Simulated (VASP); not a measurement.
These are r2SCAN meta-GGA, VASP's PBE PAW potentials (set 64) (plane waves; VASP) values and carry that method's errors.

A VASP calculation is set up with these files.

### INCAR
```
ALGO = Normal
EDIFF = 1E-7
ENCUT = 480
ISIF = 2
ISMEAR = 0
LASPH = .TRUE.
LCHARG = .FALSE.
LMAXMIX = 6
LMIXTAU = .TRUE.
LREAL = .FALSE.
LWAVE = .FALSE.
METAGGA = R2SCAN
NELM = 100
PREC = Accurate
SIGMA = 0.05
SYSTEM = PtS2
```

**POSCAR**
```
PtS2
3.546030
  0.5000000523  -0.8660255143   0.0000000000
  0.5000000523   0.8660255143   0.0000000000
  0.0000000000   0.0000000000   1.5802927403
Pt S
1 2
Cart
 -0.0000000000   0.0211504132   0.0000000000
  0.5000000523   0.2886757488   0.3479865797
  0.5000000523  -0.2886757488   1.2323061606
```

File KPOINTS:
```
Automatic mesh
0
Gamma
8 8 4
0 0 0
```

POTCAR, in this order: Pt S (PBE.64 set). Program: vasp_std.

Output

### OSZICAR
```
       N       E                     dE             d eps       ncg     rms          rms(c)
DAV:   1     0.563687493321E+02    0.56369E+02   -0.10085E+04  2364   0.123E+03
DAV:   2    -0.706759821716E+02   -0.12704E+03   -0.12407E+03  3041   0.241E+02
DAV:   3    -0.758278676072E+02   -0.51519E+01   -0.51288E+01  3012   0.539E+01
DAV:   4    -0.758862154410E+02   -0.58348E-01   -0.58337E-01  3021   0.620E+00
DAV:   5    -0.758874301384E+02   -0.12147E-02   -0.12146E-02  3180   0.843E-01    0.187E+01
DAV:   6    -0.704329260294E+02    0.54545E+01   -0.10912E+01  2557   0.355E+01    0.135E+01
DAV:   7    -0.687165095141E+02    0.17164E+01   -0.16041E+00  2515   0.150E+01    0.677E+00
DAV:   8    -0.687904720035E+02   -0.73962E-01   -0.28611E-01  2746   0.440E+00    0.147E+00
DAV:   9    -0.687933352358E+02   -0.28632E-02   -0.65915E-02  2452   0.327E+00    0.337E-01
DAV:  10    -0.688239911300E+02   -0.30656E-01   -0.28300E-02  2557   0.156E+00    0.256E-01
DAV:  11    -0.688121847560E+02    0.11806E-01   -0.86297E-03  2396   0.109E+00    0.252E-01
DAV:  12    -0.688244013714E+02   -0.12217E-01   -0.48439E-03  2417   0.792E-01    0.627E-02
DAV:  13    -0.688247116161E+02   -0.31024E-03   -0.51719E-04  3040   0.274E-01    0.375E-02
DAV:  14    -0.688244757716E+02    0.23584E-03   -0.22950E-04  2522   0.187E-01    0.304E-02
DAV:  15    -0.688248011867E+02   -0.32542E-03   -0.18479E-04  2417   0.151E-01    0.505E-03
DAV:  16    -0.688248065913E+02   -0.54046E-05   -0.78813E-06  3264   0.316E-02    0.455E-03
DAV:  17    -0.688248066937E+02   -0.10248E-06   -0.11780E-07  2235   0.333E-03    0.532E-03
DAV:  18    -0.688248068625E+02   -0.16872E-06   -0.63105E-07  2774   0.908E-03    0.283E-03
DAV:  19    -0.688248071537E+02   -0.29124E-06   -0.23938E-07  1932   0.573E-03    0.117E-03
DAV:  20    -0.688248071659E+02   -0.12169E-07   -0.16880E-08  1597   0.148E-03
   1 F= -.68824807E+02 E0= -.68824807E+02  d E =-.473620E-15
```

File OUTCAR:
```
------------------------ aborting loop because EDIFF is reached ----------------------------------------
  FORCE on cell =-STRESS in cart. coord.  units (eV):
  Direction    XX          YY          ZZ          XY          YZ          ZX
  --------------------------------------------------------------------------------------
  Total        0.1393630      0.2586832      0.1072285      0.0000000     -0.1009981      0.0000000
  in kB        3.6590022      6.7917743      2.8153040      0.0000000     -2.6517229      0.0000000
  external PRESSURE =       4.4220268 kB  Pullay stress =       0.0000000 kB
  volume of cell :       61.02
      direct lattice vectors                 reciprocal lattice vectors
     1.773015186 -3.070952455  0.000000000     0.282005481 -0.162815937  0.000000000
     1.773015186  3.070952455  0.000000000     0.282005481  0.162815937  0.000000000
     0.000000000  0.000000000  5.603765466     0.000000000  0.000000000  0.178451437
 POSITION                                       TOTAL-FORCE (eV/Angst)
 -----------------------------------------------------------------------------------
      1.77302     -2.99595      0.00000         0.000000     -1.306379      0.006143
      1.77302      1.02365      1.23397         0.000000      0.612396      0.047603
      1.77302     -1.02365      4.36979         0.000000      0.693983     -0.053746
 -----------------------------------------------------------------------------------
    total drift:                                0.000000     -0.000008      0.000011
  FREE ENERGIE OF THE ION-ELECTRON SYSTEM (eV)
  ---------------------------------------------------
  free  energy   TOTEN  =       -68.8248071659 eV

  energy  without entropy=      -68.8248071659  energy(sigma->0) =      -68.82480717
```
(Selected blocks of OUTCAR.)

The compound is PtS2 in the 1T layered structure. This cell was strained or had an atom moved on purpose.
